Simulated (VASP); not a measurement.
The input files of a VASP run:

### KPOINTS
```
Automatic mesh
0
Gamma
5 5 5
0 0 0
```

**POSCAR**
```
CaF2
1
    0.0000000000     2.7846000000     2.7846000000
    2.7846000000     0.0000000000     2.7846000000
    2.7846000000     2.7846000000     0.0000000000
Ca F
1 2
Direct
 -0.0125691302   0.0125691302   0.0305250305
  0.2500000000   0.2500000000   0.2500000000
  0.7500000000   0.7500000000   0.7500000000
```

INCAR:
```
SYSTEM = CaF2
PREC = Accurate
ENCUT = 520
EDIFF = 1E-6
NELM = 100
ALGO = Normal
LREAL = .FALSE.
LASPH = .TRUE.
ISMEAR = 0
SIGMA = 0.05
GGA = PE
LWAVE = .FALSE.
LCHARG = .FALSE.
ISIF = 2
IBRON = 2
NSW = 10
POTIM = 0.5
ISYM = 0
```

POTCAR, in this order: Ca_sv F (PBE.64 set). Program: vasp_std.

Output

Task: Read input and log: which fault does this run have?
A. IBRION is misspelt, so VASP ignores the line and takes its default
B. EDIFFG is positive, so the stop tests the energy change and not the forces
C. one atom is typed twice, on or next to the same site
D. LSORBIT needs the non-collinear program vasp_ncl

Result: A, IBRION is misspelt, so VASP ignores the line and takes its default. The run ends without an error. Against the sound run, the energy per atom (σ→0) goes up by 0.009 eV/atom; the pressure rises by 0.60 GPa; the largest force increases by 0.443 eV/Å.

To mend it, set IBRION = 2, set NSW = 40, set EDIFFG = -0.01, remove IBRON, remove POTIM, remove ISYM.

The mended run (PBE GGA, plane waves, VASP's PBE PAW potentials (set 64)) converges, and its OSZICAR ends with
```
   6 F= -.17334942E+02 E0= -.17334942E+02  d E =-.513315E-03
```

The compound is CaF2 in the fluorite structure. The cell was not relaxed at this level, atoms are displaced from their ideal sites.
